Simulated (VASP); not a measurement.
Calculation: PBE0 hybrid, VASP's PBE PAW potentials (set 64) (plane waves; VASP).

VASP input:

POSCAR:
```
EuS
1
    0.0000000000     2.8780319958     2.8780319958
    2.8780319958     0.0000000000     2.8780319958
    2.8780319958     2.8780319958     0.0000000000
Eu S
1 1
Direct
  0.0000000000   0.0000000000   0.0000000000
  0.5000000000   0.5000000000   0.5000000000
```

File KPOINTS:
```
Automatic mesh
0
Gamma
6 6 6
0 0 0
```

**INCAR**
```
SYSTEM  =  EuS
PREC  =  Accurate; ENCUT  =  520; LREAL  =  .False.
LASPH  =  .True.; ISYM  =  3
EDIFF  =  1E-6; NELM  =  60; ALGO  =  Normal
LMAXMIX  =  6
ISMEAR  =  0; SIGMA  =  0.05
GGA  =  PE; LHFCALC  =  .True.; AEXX  =  0.25
HFRCUT  =  -1; PRECFOCK  =  Fast
ISIF  =  2
LWAVE  =  .False.; LCHARG  =  .False.
```

POTCAR, in this order: Eu_2 S (PBE.64 set). Program: vasp_std. Read from the step before: WAVECAR.

The resulting files:

OSZICAR:
```
       N       E                     dE             d eps       ncg     rms          rms(c)
DAV:   1    -0.126499291413E+02   -0.12650E+02   -0.23031E-01   508   0.428E+00    0.989E-01
DAV:   2    -0.126537984723E+02   -0.38693E-02   -0.65591E-03   540   0.691E-01    0.712E-01
DAV:   3    -0.126537298648E+02    0.68608E-04   -0.19641E-04   573   0.135E-01    0.418E-01
DAV:   4    -0.126536680596E+02    0.61805E-04   -0.48836E-05   581   0.658E-02    0.246E-01
DAV:   5    -0.126536526279E+02    0.15432E-04   -0.19723E-05   581   0.384E-02    0.143E-01
DAV:   6    -0.126536484098E+02    0.42182E-05   -0.40147E-06   567   0.188E-02    0.797E-02
DAV:   7    -0.126536470816E+02    0.13281E-05   -0.72814E-07   272   0.105E-02    0.437E-02
DAV:   8    -0.126536467226E+02    0.35906E-06   -0.72035E-07   275   0.117E-02
   1 F= -.12653647E+02 E0= -.12653647E+02  d E =-.150210E-11
```

**OUTCAR**
```
------------------------ aborting loop because EDIFF is reached ----------------------------------------
  FORCE on cell =-STRESS in cart. coord.  units (eV):
  Direction    XX          YY          ZZ          XY          YZ          ZX
  --------------------------------------------------------------------------------------
  Total        0.8140042      0.8140042      0.8140042     -0.0000000      0.0000000      0.0000000
  in kB       27.3539700     27.3539700     27.3539700     -0.0000000      0.0000000      0.0000000
  external PRESSURE =      27.3539700 kB  Pullay stress =       0.0000000 kB
  volume of cell :       47.68
      direct lattice vectors                 reciprocal lattice vectors
     0.000000000  2.878031996  2.878031996    -0.173729827  0.173729827  0.173729827
     2.878031996  0.000000000  2.878031996     0.173729827 -0.173729827  0.173729827
     2.878031996  2.878031996  0.000000000     0.173729827  0.173729827 -0.173729827
  FREE ENERGIE OF THE ION-ELECTRON SYSTEM (eV)
  ---------------------------------------------------
  free  energy   TOTEN  =       -12.6536467226 eV

  energy  without entropy=      -12.6536467226  energy(sigma->0) =      -12.65364672

  exchange ACFDT corr.  =         0.00000000  see jH, gK, PRB 81, 115126
```
(Selected blocks of OUTCAR.)

The 4f electrons are frozen in the core of the lanthanide potential, so 4f levels, which can set the real gap, and their magnetism are missing.

The compound is EuS in the rock salt structure. This cell is one point of a volume scan, at 0.94 of the reference volume. The cell's shape comes from a PBE relaxation.
